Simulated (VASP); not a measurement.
```
HgS
1.0
    0.00000     2.92500     2.92500
    2.92500     0.00000     2.92500
    2.92500     2.92500     0.00000
Hg S
1 1
Direct
  0.00000   0.00000   0.00000
  0.25000   0.25000   0.25000
```

Level of theory: r2SCAN meta-GGA, VASP's PBE PAW potentials (set 64) (plane waves; VASP). Numerical set-up: 400 eV cut-off, 7×7×7 Γ-centred mesh, Gaussian smearing of 0.050 eV, potentials Hg S.

Energy and stress use the plane-wave basis of the starting cell.

Question: The ions, cell shape and volume are relaxed. Give the cell that the relaxation ends in.

Answer: 
```
HgS
1.0
    0.00000     2.96793     2.96793
    2.96793     0.00000     2.96793
    2.96793     2.96793     0.00000
Hg S
1 1
Cartesian
  0.00000   0.00000   0.00000
  1.48396   1.48396   1.48396
```
Space group F-43m (216), at a tolerance of 0.03 Å.

Question: How do energy and volume change from the first to the last step?

Answer: The energy (σ→0) changes by -9.7 meV/atom and the volume by +4.5 %, in 3 ionic steps.

The compound is HgS in the zinc blende structure, metacinnabar; cinnabar is the stable form. This run relaxes it. Symmetry was kept, so distortions that lower it aren't found.
